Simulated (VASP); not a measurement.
Level of theory: HSE06 screened hybrid, VASP's PBE PAW potentials (set 64) (plane waves; VASP).

Input for VASP

**INCAR**
```
ALGO = Normal   # blocked Davidson
NELM = 50   # most electronic steps
LASPH = .TRUE.   # aspherical one-centre terms
ISYM = 0
EDIFF = 1E-5   # SCF stop (eV)
ISMEAR = 0   # Gaussian
NUPDOWN = 1
PREC = Normal
SYSTEM = Ga36N35Si
HFSCREEN = 0.2
ISIF = 0
NELMIN = 4
LMAXMIX = 4
ENCUT = 400   # plane-wave cut-off (eV)
LWAVE = .FALSE.
ISPIN = 2
LORBIT = 10
LHFCALC = .TRUE.
LREAL = Auto   # projection in real space or not
GGA = PE   # PBE
AEXX = 0.25
SIGMA = 0.05
MAGMOM = 72*0.0139
LCHARG = .FALSE.
PRECFOCK = Fast
```

File POSCAR:
```
Ga36N35Si
1
    4.8683178927    -8.4321738171     0.0000000000
    4.8683178927     8.4321738171     0.0000000000
    0.0000000000     0.0000000000    10.5562839806
Ga N Si
36 35 1
Direct
  0.2219612424   0.1103354658   0.2471852679
  0.1106254364   0.2222420567   0.0008298123
  0.2182911465   0.1097456987   0.7527536663
  0.1102256949   0.2236811133   0.4996840299
  0.2230605576   0.4456706610   0.2485759453
  0.1114323448   0.5557412341   0.0007354510
  0.2194294442   0.4436988764   0.7526272780
  0.1137465827   0.5579268703   0.5006575586
  0.2219838025   0.7773437974   0.2486348873
  0.1109654727   0.8886472475   0.0010441583
  0.2222019211   0.7779895310   0.7509157933
  0.1110879931   0.8879266598   0.5008155885
  0.5549029392   0.1104337420   0.2473664990
  0.4430717842   0.2194905298   0.9933256432
  0.5580335763   0.1096901025   0.7527203679
  0.4282811935   0.1916796598   0.5122001288
  0.5556312337   0.4432178952   0.2235222113
  0.4432353204   0.5570629493   0.9940917747
  0.5570420921   0.4465778303   0.7468096265
  0.4280314248   0.5647996912   0.5097335256
  0.5546508155   0.7762775934   0.2479443191
  0.4442752611   0.8886716563   0.0007768518
  0.5571868019   0.7818008399   0.7523585793
  0.4431062800   0.8877513628   0.5007398249
  0.8890331514   0.1109400113   0.2502365052
  0.7781758315   0.2219798496   0.0007144076
  0.8892339805   0.1117650012   0.7498790680
  0.7798400707   0.2234692004   0.4998240497
  0.8902149180   0.4454868265   0.2488660476
  0.7809268687   0.5570046530   0.9937975755
  0.8919797036   0.4434761333   0.7530071878
  0.8061943402   0.5649273816   0.5109822486
  0.8882903800   0.7759184302   0.2483068361
  0.7780486709   0.8894160157   0.0010409734
  0.8916983780   0.7822101458   0.7529133218
  0.7781539721   0.8896406019   0.5003960289
  0.2165999930   0.1074280254   0.4368921065
  0.1110234088   0.2221585489   0.1884569010
  0.2184747463   0.1091468534   0.9383471074
  0.1112953012   0.2229879196   0.6877841069
  0.2145445743   0.4436416856   0.4367540017
  0.1117536612   0.5561776491   0.1875600467
  0.2190977843   0.4428816886   0.9382096778
  0.1122868035   0.5567014865   0.6884503268
  0.2226407759   0.7792493602   0.4381324729
  0.1104533776   0.8880434478   0.1881588811
  0.2222046366   0.7779764411   0.9380346627
  0.1121642659   0.8897025055   0.6881838520
  0.5563319882   0.1078881413   0.4372770367
  0.4401285477   0.2136840683   0.1789874803
  0.5574112320   0.1093111170   0.9382877104
  0.4414964842   0.2166139150   0.6967179731
  0.4412683155   0.5588426744   0.1791065718
  0.5557583629   0.4445073450   0.9367647261
  0.4415016816   0.5599073409   0.6967487254
  0.5559219373   0.7827660632   0.4375080349
  0.4441700696   0.8882152253   0.1879683884
  0.5574315366   0.7813607102   0.9383155694
  0.4440509110   0.8894942833   0.6883325752
  0.8885586083   0.1105586021   0.4387947386
  0.7779676351   0.2218546513   0.1887644641
  0.8889041337   0.1110794832   0.9380945337
  0.7781827466   0.2226653833   0.6880499592
  0.8982361226   0.4436930228   0.4374020238
  0.7852056767   0.5585172522   0.1790825071
  0.8908521749   0.4425342037   0.9386271268
  0.7865629668   0.5600922269   0.6980751551
  0.8932876393   0.7826166147   0.4375337480
  0.7779381648   0.8885898263   0.1889294885
  0.8907086318   0.7814680313   0.9387573442
  0.7782884948   0.8897800116   0.6883770721
  0.5594299825   0.4469868801   0.4358658647
```

### KPOINTS
```
Automatic mesh
0
G
  1 1 1
```

POTCAR, in this order: Ga N Si (PBE.64 set). Program: vasp_gam. Read from the step before: WAVECAR.

The run wrote:

OUTCAR:
```
 ion  position               nearest neighbor table
   1  0.222  0.110  0.247-  46 1.98  50 1.98  38 1.98  37 2.00  10 3.20   2 3.21  13 3.24   9 3.24
                            25 3.24  33 3.25  17 3.25   5 3.26  14 3.26  12 3.27   4 3.27  16 3.30
   2  0.111  0.222  0.001-  43 1.97  39 1.98  38 1.98  62 1.98   3 3.21   1 3.21   7 3.22   5 3.22
                            25 3.23  26 3.24  34 3.24  27 3.24   6 3.24  10 3.25  18 3.25  14 3.25
   3  0.218  0.110  0.753-  39 1.96  52 1.97  48 1.98  40 1.98  16 3.10  14 3.17  35 3.18   2 3.21
                            27 3.21  10 3.22   7 3.25  11 3.25  12 3.25   4 3.26  19 3.29  15 3.31
   4  0.110  0.224  0.500-  41 1.97  60 1.98  40 1.99  37 1.99  20 3.22  28 3.22  25 3.23  27 3.23
                             8 3.24  36 3.24   5 3.25   7 3.25   3 3.26  16 3.27   1 3.27  12 3.27
   5  0.223  0.446  0.249-  42 1.98  53 1.98  41 1.99  38 1.99   6 3.22   2 3.22  21 3.22   9 3.23
                            29 3.24   4 3.25   8 3.25  25 3.26  20 3.26   1 3.26  17 3.26  18 3.27
   6  0.111  0.556  0.001-  42 1.97  66 1.97  43 1.97  47 1.99  31 3.20   7 3.21   5 3.22   9 3.22
                            29 3.22  18 3.22  30 3.23  11 3.24  22 3.24   2 3.24  10 3.24  26 3.25
   7  0.219  0.444  0.753-  43 1.96  55 1.96  44 1.98  40 1.98  20 3.11  18 3.17  31 3.19   6 3.21
                             2 3.22  27 3.22  11 3.24   8 3.24   3 3.25   4 3.25  19 3.27  23 3.29
   8  0.114  0.558  0.501-  41 1.94  64 1.94  45 1.98  44 1.98  20 3.03  32 3.03  24 3.21  12 3.23
                            11 3.23   4 3.24   9 3.24   7 3.24   5 3.25  28 3.25  31 3.25  29 3.26
   9  0.222  0.777  0.249-  42 1.97  46 1.98  57 1.98  45 2.00   6 3.22  10 3.22  22 3.22  29 3.23
                             5 3.23   8 3.24  33 3.24   1 3.24  13 3.24  21 3.24  24 3.25  12 3.25
  10  0.111  0.889  0.001-  70 1.97  39 1.97  46 1.98  47 1.99   1 3.20  35 3.21  33 3.22   9 3.22
                             3 3.22  30 3.22  14 3.23  11 3.24   6 3.24  22 3.25  34 3.25   2 3.25
  11  0.222  0.778  0.751-  47 1.98  44 1.98  48 1.98  59 1.98   8 3.23  24 3.23  12 3.23  22 3.23
                             6 3.24  10 3.24  31 3.24  35 3.24   7 3.24  23 3.24   3 3.25  15 3.25
  12  0.111  0.888  0.501-  68 1.95  37 1.97  45 1.97  48 1.98  16 3.03  32 3.06   8 3.23  11 3.23
                            24 3.23  35 3.24  36 3.25   3 3.25   9 3.25  33 3.26   1 3.27   4 3.27
...
```

### OSZICAR
```
       N       E                     dE             d eps       ncg     rms          rms(c)
DAV:   1    -0.518409717892E+03   -0.51841E+03   -0.22696E+01   734   0.125E+01    0.999E+00
DAV:   2    -0.518580131719E+03   -0.17041E+00   -0.72644E-01   848   0.146E+00    0.687E+00
DAV:   3    -0.518533252853E+03    0.46879E-01   -0.22140E-02   808   0.367E-01    0.401E+00
DAV:   4    -0.518513570327E+03    0.19683E-01   -0.16075E-02   816   0.233E-01    0.228E+00
DAV:   5    -0.518507731123E+03    0.58392E-02   -0.38982E-03   832   0.118E-01    0.127E+00
DAV:   6    -0.518505580651E+03    0.21505E-02   -0.87241E-04   824   0.697E-02    0.711E-01
DAV:   7    -0.518504857528E+03    0.72312E-03   -0.33968E-04   808   0.462E-02    0.397E-01
DAV:   8    -0.518504624712E+03    0.23282E-03   -0.10642E-04   824   0.258E-02    0.222E-01
DAV:   9    -0.518504552363E+03    0.72349E-04   -0.37234E-05   648   0.143E-02    0.123E-01
DAV:  10    -0.518504532646E+03    0.19717E-04   -0.14252E-05   448   0.898E-03    0.682E-02
DAV:  11    -0.518504528925E+03    0.37206E-05   -0.61895E-06   472   0.504E-03
   1 F= -.51850453E+03 E0= -.51850453E+03  d E =-.208606E-17  mag=     1.0000
```

### OUTCAR
```
------------------------ aborting loop because EDIFF is reached ----------------------------------------
  volume of cell :      866.68
      direct lattice vectors                 reciprocal lattice vectors
     4.868317893 -8.432173817  0.000000000     0.102704879 -0.059296690  0.000000000
     4.868317893  8.432173817  0.000000000     0.102704879  0.059296690  0.000000000
     0.000000000  0.000000000 10.556283981     0.000000000  0.000000000  0.094730305
  FREE ENERGIE OF THE ION-ELECTRON SYSTEM (eV)
  ---------------------------------------------------
  free  energy   TOTEN  =      -518.5045289254 eV

  energy  without entropy=     -518.5045289254  energy(sigma->0) =     -518.50452893

  exchange ACFDT corr.  =         0.00000000  see jH, gK, PRB 81, 115126

 total charge

# of ion       s       p       d       tot
------------------------------------------
    1        1.008   1.391   0.383   2.781
    2        1.014   1.412   0.391   2.816
    3        1.020   1.434   0.401   2.854
    4        1.008   1.395   0.385   2.788
    5        1.007   1.388   0.381   2.777
    6        1.016   1.419   0.394   2.828
    7        1.020   1.440   0.404   2.864
    8        1.032   1.481   0.426   2.939
    9        1.010   1.399   0.385   2.794
   10        1.016   1.418   0.394   2.828
   11        1.013   1.407   0.389   2.808
   12        1.029   1.448   0.407   2.884
   13        1.007   1.388   0.382   2.777
   14        1.015   1.418   0.396   2.829
   15        1.019   1.433   0.400   2.853
   16        1.087   1.453   0.353   2.893
   17        1.074   1.480   0.342   2.896
   18        1.016   1.421   0.398   2.835
   19        0.991   1.326   0.360   2.677
   20        1.089   1.505   0.348   2.943
   21        1.008   1.389   0.382   2.778
   22        1.015   1.416   0.393   2.823
   23        1.019   1.434   0.401   2.854
   24        1.029   1.443   0.404   2.875
   25        1.010   1.395   0.384   2.789
   26        1.014   1.412   0.391   2.817
   27        1.014   1.401   0.386   2.801
   28        1.006   1.390   0.383   2.779
   29        1.007   1.385   0.380   2.772
   30        1.015   1.419   0.397   2.832
   31        1.020   1.439   0.404   2.863
   32        1.090   1.515   0.349   2.953
   33        1.008   1.391   0.383   2.782
   34        1.014   1.412   0.391   2.816
   35        1.019   1.435   0.401   2.855
   36        1.006   1.389   0.382   2.778
   37        1.232   2.447   0.000   3.679
   38        1.225   2.460   0.000   3.685
   39        1.226   2.470   0.000   3.696
   40        1.225   2.459   0.000   3.684
   41        1.226   2.478   0.000   3.705
   42        1.225   2.467   0.000   3.693
   43        1.226   2.471   0.000   3.697
   44        1.226   2.464   0.000   3.690
   45        1.226   2.462   0.000   3.688
   46        1.225   2.465   0.000   3.691
   47        1.225   2.460   0.000   3.685
   48        1.226   2.463   0.000   3.689
   49        1.233   2.443   0.000   3.676
   50        1.229   2.461   0.000   3.690
   51        1.226   2.471   0.000   3.696
   52        1.231   2.456   0.000   3.687
   53        1.229   2.462   0.000   3.691
   54        1.227   2.450   0.000   3.677
   55        1.230   2.461   0.000   3.691
   56        1.232   2.444   0.000   3.676
   57        1.225   2.464   0.000   3.690
   58        1.226   2.470   0.000   3.696
   59        1.226   2.462   0.000   3.688
   60        1.225   2.463   0.000   3.689
   61        1.225   2.459   0.000   3.684
   62        1.225   2.459   0.000   3.684
   63        1.225   2.459   0.000   3.685
   64        1.226   2.476   0.000   3.703
   65        1.229   2.462   0.000   3.691
   66        1.226   2.472   0.000   3.698
   67        1.230   2.461   0.000   3.691
   68        1.232   2.445   0.000   3.677
   69        1.225   2.459   0.000   3.684
   70        1.226   2.471   0.000   3.697
   71        1.225   2.459   0.000   3.684
   72        0.806   1.131   0.000   1.937
--------------------------------------------------
tot         80.539 138.413  13.925 232.877

 magnetization (x)

# of ion       s       p       d       tot
------------------------------------------
    1       -0.001  -0.002   0.000  -0.002
    2       -0.000   0.000  -0.000   0.000
    3       -0.000   0.001   0.001   0.002
    4       -0.001  -0.002   0.001  -0.002
    5        0.000   0.000   0.000   0.000
    6       -0.000  -0.000   0.000  -0.000
    7        0.000   0.000   0.000   0.001
    8       -0.000   0.000  -0.000  -0.000
    9       -0.000  -0.000   0.000  -0.000
   10       -0.000  -0.000  -0.000  -0.000
   11       -0.000  -0.000  -0.000  -0.000
   12       -0.004   0.004   0.008   0.008
   13       -0.001  -0.002   0.000  -0.003
...
```
(Selected blocks of OUTCAR.)

This is a single-point run: the electronic steps converged, and the atoms were held fixed, not relaxed with HSE06.  The supercell is sampled at Γ alone, which is coarse: total energies, pressure and levels can be off, energies of defects by several tenths of an eV.

The cell is a supercell with a defect, built from GaN (wurtzite): Si_N. The cell's shape comes from a PBE relaxation.
